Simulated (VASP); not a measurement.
These are LDA (Ceperley-Alder, Perdew-Zunger), VASP's LDA PAW potentials (set 64) (plane waves; VASP) values and carry that method's errors.

VASP input:

### KPOINTS
```
Automatic mesh
0
Gamma
5 5 2
0 0 0
```

File POSCAR:
```
SnS2
1
    3.6758500000     0.0000000000     0.0000000000
   -1.8379250000     3.1833790000     0.0000000000
    0.0000000000     0.0000000000    12.3389500000
Sn S
2 4
Direct
  0.3333330000   0.6666670000   0.6250100000
  0.6666670000   0.3333330000   0.1250100000
  0.6666670000   0.3333330000   0.7434000000
  0.3333330000   0.6666670000   0.2434000000
  0.0000000000   0.0000000000   0.0065900000
  0.0000000000   0.0000000000   0.5065900000
```

### INCAR
```
SYSTEM=SnS2
SIGMA=0.01
NELM=100   # most electronic steps
NSW=1
LMAXMIX=4   # l cut-off of mixed one-centre charges
ENCUT=300
LREAL=F
LCHARG=F
ISIF=2   # forces and stress, cell fixed
EDIFF=1E-8
IBRION=8   # DFPT with symmetry
LASPH=T   # aspherical one-centre terms
ALGO=Normal
PREC=Accurate
LEPSILON=T
LWAVE=F
ISMEAR=0
```

POTCAR, in this order: Sn_d S (LDA.64 set). Program: vasp_std.

What VASP printed:

File OUTCAR:
```


 HEAD OF MICROSCOPIC STATIC DIELECTRIC TENSOR (INDEPENDENT PARTICLE, excluding Hartree and local field effects)
 ------------------------------------------------------
          10.154324     0.000000     0.000000
           0.000000    10.154321     0.000000
          -0.000000    -0.000000     7.918485
 ------------------------------------------------------

 MACROSCOPIC STATIC DIELECTRIC TENSOR (including local field effects in DFT)
 ------------------------------------------------------
           9.399137     0.000000    -0.000000
          -0.000000     9.399134     0.000000
           0.000000     0.000000     5.313988
 ------------------------------------------------------

 PIEZOELECTRIC TENSOR (including local field effects)  for field in x, y, z        (e  Angst)
          XX          YY          ZZ          XY          YZ          ZX
  --------------------------------------------------------------------------------
  x    -0.00000     0.00000     0.00000    -0.00000     0.00000    -0.06883
  y     0.00000     0.00000    -0.00000     0.00000    -0.06883     0.00000
  z     0.03747     0.03747    -0.02559     0.00000    -0.00000     0.00000

 PIEZOELECTRIC TENSOR (including local field effects)  for field in x, y, z        (C/m^2)
          XX          YY          ZZ          XY          YZ          ZX
  --------------------------------------------------------------------------------
  x    -0.00000     0.00000     0.00000    -0.00000     0.00000    -0.00764
  y     0.00000     0.00000    -0.00000     0.00000    -0.00764     0.00000
  z     0.00416     0.00416    -0.00284     0.00000    -0.00000     0.00000

 BORN EFFECTIVE CHARGES (including local field effects) (in |e|, cummulative output)
 ---------------------------------------------------------------------------------
 ion    1
    1     5.08121    -0.00000     0.00000
    2     0.00000     5.08121    -0.00000
    3     0.00000     0.00000     1.52010
 ion    2
    1     5.08121     0.00000     0.00000
    2     0.00000     5.08121     0.00000
    3     0.00000     0.00000     1.52010
 ion    3
    1    -2.53033     0.00000     0.00000
    2     0.00000    -2.53033    -0.00000
    3     0.00000     0.00000    -0.74497
 ion    4
    1    -2.53033     0.00000     0.00000
    2    -0.00000    -2.53033     0.00000
    3     0.00000    -0.00000    -0.74497
 ion    5
    1    -2.55088     0.00000     0.00000
    2    -0.00000    -2.55088     0.00000
    3     0.00000     0.00000    -0.77513
 ion    6
    1    -2.55088     0.00000     0.00000
    2    -0.00000    -2.55088     0.00000
    3     0.00000     0.00000    -0.77513

   1 f  =   10.302948 THz    64.735334 2PiTHz  343.669365 cm-1    42.609552 meV

   2 f  =    9.985867 THz    62.743053 2PiTHz  333.092673 cm-1    41.298209 meV

   3 f  =    8.986527 THz    56.464014 2PiTHz  299.758272 cm-1    37.165272 meV

   4 f  =    8.833008 THz    55.499424 2PiTHz  294.637421 cm-1    36.530368 meV

   5 f  =    6.008915 THz    37.755129 2PiTHz  200.435843 cm-1    24.850866 meV

   6 f  =    6.008914 THz    37.755123 2PiTHz  200.435813 cm-1    24.850862 meV

   7 f  =    5.926618 THz    37.238042 2PiTHz  197.690710 cm-1    24.510513 meV

   8 f  =    5.926618 THz    37.238036 2PiTHz  197.690681 cm-1    24.510510 meV

   9 f  =    5.801552 THz    36.452228 2PiTHz  193.518954 cm-1    23.993282 meV

  10 f  =    5.801551 THz    36.452223 2PiTHz  193.518924 cm-1    23.993278 meV

  11 f  =    5.639549 THz    35.434334 2PiTHz  188.115122 cm-1    23.323292 meV

  12 f  =    5.639549 THz    35.434329 2PiTHz  188.115093 cm-1    23.323289 meV

  13 f  =    0.548359 THz     3.445439 2PiTHz   18.291275 cm-1     2.267828 meV

  14 f  =    0.548359 THz     3.445438 2PiTHz   18.291272 cm-1     2.267828 meV

  15 f/i=    0.010819 THz     0.067978 2PiTHz    0.360885 cm-1     0.044744 meV

  16 f/i=    0.010819 THz     0.067978 2PiTHz    0.360885 cm-1     0.044744 meV

  17 f/i=    0.013082 THz     0.082197 2PiTHz    0.436370 cm-1     0.054103 meV

  18 f/i=    0.373247 THz     2.345179 2PiTHz   12.450176 cm-1     1.543624 meV

 MACROSCOPIC STATIC DIELECTRIC TENSOR IONIC CONTRIBUTION
 ------------------------------------------------------
          10.793146     0.000000     0.000000
           0.000000    10.793143     0.000000
           0.000000     0.000000     0.341652
 ------------------------------------------------------

 ELASTIC MODULI CONTR FROM IONIC RELAXATION (kBar)
 Direction    XX          YY          ZZ          XY          YZ          ZX
 --------------------------------------------------------------------------------
 XX        -191.9499   -190.5050   -435.3727      0.0000     -0.0000     -0.0000
 YY        -190.5050   -191.9498   -435.3726     -0.0000     -0.0000      0.0000
 ZZ        -435.3727   -435.3726   -991.2816      0.0000     -0.0000     -0.0000
 XY           0.0000     -0.0000      0.0000     -0.7224      0.0000     -0.0000
 YZ          -0.0000     -0.0000     -0.0000      0.0000   -275.7572      0.0000
 ZX          -0.0000      0.0000     -0.0000     -0.0000      0.0000   -414.5234
 --------------------------------------------------------------------------------
...
```
(Selected blocks of OUTCAR.)

At this cut-off the stress carries a Pulay error, which pulls relaxed volumes low. The dielectric response may not be converged in the k-mesh; for small gaps it tends to come out too large.

The structure comes from a computed database's SnS2 entry (P6_3mc); how it stands against other phases isn't given here. The cell was not relaxed at this level. The run is one of a series of settings (EDIFF = 1E-8, IBRION = 8, LEPSILON = .TRUE., NSW = 1 against the base run), some of them coarse on purpose.
